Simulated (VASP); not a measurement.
# TiSn₃: molecular dynamics at constant energy

TiSn₃, P6_3/mmc (no. 194), 16 atoms in the cell. PBE, molecular dynamics; PAW potentials Sn, Ti (PBE set).

Ensemble: NVE; Starting temperature (K): 1600.

## Input

INCAR:
```
SYSTEM = TiSn3
GGA = PE
PREC = Normal
ENCUT = 200
EDIFF = 1E-6
NELMIN = 4
NELM = 60
ALGO = Fast
LREAL = Auto
LASPH = .True.
ISMEAR = -1
SIGMA = 0.069
ISYM = 0
LWAVE = .False.
LCHARG = .False.
IBRION = 0
NSW = 60
POTIM = 3.0
TEBEG = 1600
ISIF = 2
RANDOM_SEED = 120153 0 0
MDALGO = 1
ANDERSEN_PROB = 0.0
KPAR = 2
```

KPOINTS:
```
k-points
0
Monkhorst-Pack
  2 1 2
```

POSCAR:
```
TiSn3
1.0
    6.2860901600      0.0000000000      0.0000000000
    0.0000000000     10.8878275380      0.0000000000
    0.0000000000      0.0000000000      5.4926310000
Sn Ti
12 4
Direct
    0.0000000000      0.1708635050      0.2500000000
    0.5000000000      0.6708635050      0.2500000000
    0.7562952575      0.4145682475      0.2500000000
    0.2562952575      0.9145682475      0.2500000000
    0.2437047426      0.4145682475      0.2500000000
    0.7437047426      0.9145682475      0.2500000000
    0.4999999999      0.3291364950      0.7500000000
    0.0000000000      0.8291364950      0.7500000000
    0.7437047425      0.0854317525      0.7500000000
    0.2437047425      0.5854317525      0.7500000000
    0.2562952574      0.0854317525      0.7500000000
    0.7562952574      0.5854317525      0.7500000000
    0.0000000000      0.3333333334      0.7500000000
    0.4999999999      0.8333333333      0.7500000000
    0.5000000000      0.1666666666      0.2500000000
    0.0000000001      0.6666666666      0.2500000000
```

Commands:
```
cat potpaw_PBE.64/Sn/POTCAR potpaw_PBE.64/Ti/POTCAR > POTCAR
mpirun -np 2 vasp_std > vasp.out
```

## Result

- Spread of the conserved energy (meV/atom): 0.14
- Rise of the mean potential energy above the start (meV/atom): 58.1
- Mean temperature (K): 1121
- Electronic steps per ionic step after the first: 6.3

Course of the run:

| Time (fs) | Temperature (K) | Potential energy less the first (meV/atom) | Conserved energy less the first (meV/atom) |
|---|---|---|---|
| 3 | 1600 | 0.0 | 0.00 |
| 18 | 1502 | 11.9 | -0.01 |
| 30 | 1295 | 37.0 | -0.01 |
| 45 | 979 | 75.3 | 0.02 |
| 57 | 821 | 94.5 | 0.05 |
| 72 | 849 | 91.0 | -0.02 |
| 84 | 970 | 76.2 | -0.08 |
| 99 | 1072 | 64.0 | -0.08 |
| 111 | 1095 | 61.2 | -0.04 |
| 126 | 1132 | 56.7 | -0.03 |
| 138 | 1168 | 52.3 | -0.04 |
| 153 | 1158 | 53.5 | -0.04 |
| 165 | 1113 | 59.0 | -0.01 |
| 180 | 1082 | 62.8 | 0.04 |

The mean temperature lies below the starting 1600 K, since the atoms start on their sites and part of their kinetic energy turns into potential energy.

REPORT:
```
MDALGO =   1
         ANDERSEN_PROB =  0.00000000
               SCALING =       0
                 CNEXP =     9.000   14.000
           RANDOM_SEED =            120153                0                0

   original number of atomic DOF:         45
   number of independent constraints:      0
   number of active DOF:                  45

========================================
         MD step No.       1
========================================

  Atomic velocities initialized by STEP_tb

  >Energies
                    E_tot             E_pot             E_kin               EPS                ES
   e_b>   -0.72247840E+02   -0.75350326E+02    0.31024864E+01    0.00000000E+00    0.00000000E+00

  >Temperature
               T_sim     T_inst
   tmprt>   1600.000   1600.117

  >Thermostat, num. of collisions:                0

           RANDOM_SEED =            120153              192                0

[... steps left out ...]

========================================
         MD step No.      60
========================================

  >Energies
                    E_tot             E_pot             E_kin               EPS                ES
   e_b>   -0.72247263E+02   -0.74345478E+02    0.20982147E+01    0.00000000E+00    0.00000000E+00

  >Temperature
               T_sim     T_inst
   tmprt>   1600.000   1082.161

  >Thermostat, num. of collisions:                0

           RANDOM_SEED =            120153             5856                0
```

OSZICAR:
```
N       E                     dE             d eps       ncg     rms          rms(c)
DAV:   1     0.174875505683E+03    0.17488E+03   -0.11546E+04   164   0.579E+02
DAV:   2    -0.490906916102E+02   -0.22397E+03   -0.21407E+03   180   0.169E+02
DAV:   3    -0.839406343094E+02   -0.34850E+02   -0.33316E+02   240   0.542E+01
DAV:   4    -0.854576482966E+02   -0.15170E+01   -0.14234E+01   216   0.115E+01
DAV:   5    -0.854911067161E+02   -0.33458E-01   -0.33118E-01   216   0.160E+00    0.205E+01
RMM:   6    -0.892213453960E+02   -0.37302E+01   -0.26459E+02   229   0.460E+01    0.206E+01
RMM:   7    -0.733709195242E+02    0.15850E+02   -0.55913E+01   166   0.335E+01    0.685E+00
RMM:   8    -0.758966529881E+02   -0.25257E+01   -0.26531E+01   193   0.885E+00    0.637E+00
RMM:   9    -0.755219144726E+02    0.37474E+00   -0.41704E+00   180   0.663E+00    0.345E+00
RMM:  10    -0.753881915762E+02    0.13372E+00   -0.20625E+00   189   0.389E+00    0.250E+00
RMM:  11    -0.753368114090E+02    0.51380E-01   -0.51045E-01   201   0.177E+00    0.873E-01
RMM:  12    -0.753668224878E+02   -0.30011E-01   -0.28218E-01   211   0.100E+00    0.133E+00
[... left out ...]
[... last step whole ...]
       N       E                     dE             d eps       ncg     rms          rms(c)
DAV:   1    -0.743454293791E+02    0.13881E-02   -0.11232E-02   312   0.984E-01    0.176E-02
RMM:   2    -0.743455073530E+02   -0.77974E-04   -0.81860E-04   164   0.125E-01    0.568E-02
RMM:   3    -0.743454706725E+02    0.36681E-04   -0.16291E-04   171   0.545E-02    0.107E-02
RMM:   4    -0.743454779278E+02   -0.72554E-05   -0.76092E-05   201   0.204E-02    0.123E-02
RMM:   5    -0.743454771936E+02    0.73421E-06   -0.11515E-05   161   0.958E-03    0.568E-03
RMM:   6    -0.743454775860E+02   -0.39236E-06   -0.39747E-06   131   0.573E-03
     60 T=  1082. E= -.72247263E+02 F= -.74345478E+02 E0= -.74215777E+02  EK= 0.20982E+01 SP= 0.00E+00 SK= 0.00E+00
```

Limits: 180 fs of 16 atoms are too short for converged averages; the cell is only 5.5 Å across, so each atom moves in step with near copies of itself.

VASP 6.6.1 took 232 s on 2 cores (Intel Xeon 6975P-C (Granite Rapids)), a shared host.
